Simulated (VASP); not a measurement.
The cell holds one CdF2 (fluorite) (110) slab, with vacuum along c, ions free to move until forces fall under 0.03 eV/Å, no reconstruction beyond this cell, dipole correction on. Ionisation potential and electron affinity count from the cell's own band edges, surface states included.

Consider the following.

```
CELL_PARAMETERS angstrom
      3.88115     0.00000     0.00000
      0.00000     5.48878     0.00000
      0.00000     0.00000    30.79949
ATOMIC_POSITIONS crystal
  F  0.00000 0.26385 0.27801
  F  0.00000 0.73615 0.27801
  F  0.50000 0.24618 0.34335
  F  0.00000 0.24953 0.40512
  F  0.00000 0.75047 0.40512
  F  0.50000 0.75382 0.34335
  F  0.50000 0.24965 0.46878
  F  0.00000 0.25035 0.53122
  F  0.00000 0.74965 0.53122
  F  0.50000 0.75035 0.46878
  F  0.50000 0.25047 0.59488
  F  0.00000 0.25382 0.65665
  F  0.00000 0.74618 0.65665
  F  0.50000 0.74953 0.59488
  F  0.50000 0.23615 0.72199
  F  0.50000 0.76385 0.72199
  Cd 0.50000 0.50000 0.28442
  Cd 0.00000 0.00000 0.33924
  Cd 0.50000 0.50000 0.40671
  Cd 0.00000 0.00000 0.46794
  Cd 0.50000 0.50000 0.53206
  Cd 0.00000 0.00000 0.59329
  Cd 0.50000 0.50000 0.66076
  Cd 0.00000 0.00000 0.71558
```

Method: PBE GGA, VASP's PBE PAW potentials (set 64) (plane waves; VASP). Numerical set-up: 450 eV cut-off, 5×4×1 Γ-centred mesh, Gaussian smearing of 0.050 eV, potentials F Cd.

Slab and bulk use different k-meshes, so the surface energy is good to a few per cent at best.

Predict its surface energy, ionisation potential, electron affinity.

| Quantity | Value |
|---|---|
| surface energy | 0.50 J/m² |
| ionisation potential | 7.37 eV |
| electron affinity | 4.69 eV |

The cell is a thin slab with vacuum, built from CdF2 (fluorite): (110) face.
